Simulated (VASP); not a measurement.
A convergence study with VASP on ZnTe (space group no. 216 when undisturbed): a few settings are varied, all else stays as given below, so the limit is that of these other settings. One atom is moved off its site, so that forces are finite.

```xyz
2
Lattice="0.0000 3.0408 3.0408 3.0408 0.0000 3.0408 3.0408 3.0408 0.0000" Properties=species:S:1:pos:R:3 pbc="T T T"
Zn     0.0289     0.0289     0.0289
Te     1.5204     1.5204     1.5204
```

These are PBE GGA, VASP's PBE PAW potentials (set 64) (plane waves; VASP 6.6.1) values and carry that method's errors. The last row used: 300 eV cut-off, 7×7×7 Γ-centred mesh, Fermi-Dirac smearing of 0.050 eV, potentials Zn Te.

Unless said otherwise, spin-orbit coupling is left out, though it shifts the bands of the heavy elements here.

| setting | pressure (GPa) | irreducible k-points |
|---|---|---|
| NBANDS = 9 | 2.37 | 44 |
| NBANDS = 10 | 2.39 | 44 |
| NBANDS = 11 | 2.42 | 44 |
| NBANDS = 12 | 2.42 | 44 |
| NBANDS = 13 | 2.43 | 44 |
| NBANDS = 15 | 2.48 | 44 |
| NBANDS = 19 | 2.44 | 44 |
| NBANDS = 25 | 2.45 | 44 |
| NBANDS = 41 | 2.42 | 44 |

From 11 bands on, the pressure stays between 2.42 and 2.48 GPa with no steady trend. Empty bands don't contribute to the ground state of a gapped crystal, so these differences are numerical scatter.

VASP warned of too few bands at NBANDS = 9.

Left out are rungs that failed or repeat a setting and relaxations that didn't move; long series are thinned to 24 rows.

The structure is a typed ZnTe crystal (space group no. 216). The cell was not relaxed at this level, it is distorted from the ideal structure.
